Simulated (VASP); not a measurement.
Method: PBE GGA, VASP's PBE PAW potentials (set 64) (plane waves; VASP).

VASP ran on this input.

### INCAR
```
SYSTEM = EuS
PREC = Accurate
ENCUT = 520
EDIFF = 1E-6
NELM = 100
ALGO = Normal
LREAL = .FALSE.
LASPH = .TRUE.
ISMEAR = 0
SIGMA = 0.05
GGA = PE
LMAXMIX = 6
LWAVE = .FALSE.
LCHARG = .FALSE.
ICHARG = 11
```

File KPOINTS:
```
k-points along high-symmetry lines
15
Line-mode
Reciprocal
  0.000000   0.000000   0.000000 ! GAMMA
  0.500000   0.000000   0.500000 ! X

  0.500000   0.000000   0.500000 ! X
  0.625000   0.250000   0.625000 ! U

  0.375000   0.375000   0.750000 ! K
  0.000000   0.000000   0.000000 ! GAMMA

  0.000000   0.000000   0.000000 ! GAMMA
  0.500000   0.500000   0.500000 ! L

  0.500000   0.500000   0.500000 ! L
  0.500000   0.250000   0.750000 ! W

  0.500000   0.250000   0.750000 ! W
  0.500000   0.000000   0.500000 ! X
```

POSCAR:
```
EuS
1
    0.0000000000     2.9380081755     2.9380081755
    2.9380081755     0.0000000000     2.9380081755
    2.9380081755     2.9380081755     0.0000000000
Eu S
1 1
Direct
  0.0000000000   0.0000000000   0.0000000000
  0.5000000000   0.5000000000   0.5000000000
```

POTCAR, in this order: Eu_2 S (PBE.64 set). Program: vasp_std. Read from the step before: CHGCAR.

The resulting files:

OSZICAR:
```
       N       E                     dE             d eps       ncg     rms          rms(c)
DAV:   1     0.673148897362E+02    0.67315E+02   -0.60157E+03  2063   0.112E+03
DAV:   2    -0.255110397218E+01   -0.69866E+02   -0.65800E+02  2877   0.282E+02
DAV:   3    -0.905010246300E+01   -0.64990E+01   -0.58816E+01  3261   0.635E+01
DAV:   4    -0.921821050038E+01   -0.16811E+00   -0.16658E+00  3147   0.767E+00
DAV:   5    -0.922527418367E+01   -0.70637E-02   -0.70568E-02  3200   0.101E+00
DAV:   6    -0.922533703564E+01   -0.62852E-04   -0.62838E-04  3169   0.118E-01
DAV:   7    -0.922533957913E+01   -0.25435E-05   -0.25434E-05  3103   0.139E-02
DAV:   8    -0.922533959032E+01   -0.11191E-07   -0.11201E-07  2246   0.147E-03
   1 F= -.92253396E+01 E0= -.92253396E+01  d E =-.281090E-16
```

### OUTCAR
```
 val. band max:        1.9419877043   @ k =   0.0000   0.0000   0.0000

 cond. band min:       3.9530590764   @ k =   0.5000   0.0000   0.5000



 k-point     1 :       0.0000    0.0000    0.0000
  band No.  band energies     occupation
      1     -14.0875      2.00000
      2     -14.0875      2.00000
      3     -14.0875      2.00000
      4      -9.1208      2.00000
      5       1.9420      2.00000
      6       1.9420      2.00000
      7       1.9420      2.00000
      8       5.8833      0.00000
      9       6.0171      0.00000
     10       6.0171      0.00000
     11       6.0171      0.00000

 k-point     2 :       0.0357    0.0000    0.0357
  band No.  band energies     occupation
      1     -14.0953      2.00000
      2     -14.0891      2.00000
      3     -14.0891      2.00000
      4      -9.1031      2.00000
      5       1.8277      2.00000
      6       1.9270      2.00000
      7       1.9270      2.00000
      8       5.9634      0.00000
      9       5.9741      0.00000
     10       6.0754      0.00000
     11       6.0757      0.00000

 k-point     3 :       0.0714    0.0000    0.0714
  band No.  band energies     occupation
      1     -14.1176      2.00000
      2     -14.0941      2.00000
      3     -14.0941      2.00000
      4      -9.0523      2.00000
      5       1.5365      2.00000
      6       1.8853      2.00000
      7       1.8853      2.00000
      8       5.8529      0.00000
      9       6.1357      0.00000
     10       6.2463      0.00000
     11       6.2463      0.00000

 k-point     4 :       0.1071    0.0000    0.1071
  band No.  band energies     occupation
      1     -14.1514      2.00000
      2     -14.1020      2.00000
      3     -14.1020      2.00000
      4      -8.9761      2.00000
      5       1.1666      2.00000
      6       1.8257      2.00000
      7       1.8257      2.00000
      8       5.6726      0.00000
      9       6.3153      0.00000
     10       6.5181      0.00000
...
```

The 4f electrons are frozen in the core of the lanthanide potential, so 4f levels, which can set the real gap, and their magnetism are missing. The density is held fixed in this step, so its total energy and stress have no physical meaning.

The compound is EuS in the rock salt structure. It was relaxed first.
